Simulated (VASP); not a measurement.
Set up this calculation in VASP 6.6.1, as the native input.

- Task: relaxation of cell and atoms
- Functional: PBE
- Potentials or basis: VASP PAW PBE potentials, release 64 (Sc_sv, I, Cl)
- Cutoff: 600 eV
- k mesh: 6 × 6 × 2
- Occupations: gaussian, width 0.1 eV
- Spin: no spin polarisation
- Dipole correction: no
- Further INCAR settings: ALGO = Normal; EDIFF = 1e-07; IBRION = 2; EDIFFG = -0.04; NSW = 90; ISIF = 3

The structure of ScICl2 lies in POSCAR:

```
ScICl2
1.0
    3.7041387500      0.0000000000      0.0000000000
   -1.8520693800      3.2078782600      0.0000000000
    0.0000000000      0.0000000000      9.7023947400
Sc I Cl
1 1 2
Direct
    0.3333333300      0.6666666700      0.0000000000
    0.6666666700      0.3333333300      0.5000000000
    0.3333333300      0.6666666700      0.6789465000
    0.3333333300      0.6666666700      0.3210535000
```

The cell was built by a generator and needn't be a form met in nature.

The cell isn't the ideal one: species swapped into the NbInS2 type (P-6m2, No. 187).

These files were run (other wordings do the same):

INCAR

```
SYSTEM = ScICl2
ALGO     = Normal         ! electronic algorithm
EDIFF    = 1E-7           ! SCF threshold, eV
EDIFFG   = -0.04          ! ionic threshold
ENCUT    = 600            ! plane-wave cutoff, eV
GGA      = PE             ! functional
IBRION   = 2              ! ionic algorithm
ISIF     = 3              ! what is computed and relaxed
ISMEAR   = 0              ! smearing method
LASPH    = .TRUE.         ! aspherical terms in the spheres
LCHARG   = .FALSE.        ! write CHGCAR
LREAL    = .FALSE.        ! projectors in reciprocal space
LWAVE    = .FALSE.        ! write WAVECAR
NELM     = 100            ! most SCF steps
NSW      = 90             ! ionic steps
PREC     = Accurate       ! precision mode
SIGMA    = 0.1            ! smearing width, eV
```

KPOINTS

```
k-points
0
G
  6 6 2
  0 0 0
```

Potentials or basis: VASP PAW PBE potentials, release 64 (Sc_sv, I, Cl).

Command:

```console
$ cat potpaw_PBE.64/Sc_sv/POTCAR potpaw_PBE.64/I/POTCAR potpaw_PBE.64/Cl/POTCAR > POTCAR
$ mpirun -np 1 vasp_std > vasp.out
```

It gave:

The relaxed volume is 38.40 Å³/atom and the relaxed cell is a = 3.682 Å, b = 3.682 Å, c = 13.081 Å, α = 90.00°, β = 90.00°, γ = 120.00°. The space group after relaxing (to 0.05 Å) is P-6m2 (No. 187) and the energy gained by relaxing is 1309.4 meV/atom. The ionic steps are 30, the pressure after relaxing is -0.1 GPa and the largest force after relaxing is 0.005 eV/Å. The band gap on the k mesh is none (metal or under the smearing width).

Caveat: the volume moved by over 15 % at a fixed basis, so the end points are rough; this functional lacks dispersion, which binds the layers, so the pressure and a relaxed spacing across them are unreliable, and here the layers came unbound.

It took 37 min on 1 thread of AMD EPYC 7R43 64-Core Processor (Zen 3), on a shared host, peak memory 0.25 GiB.
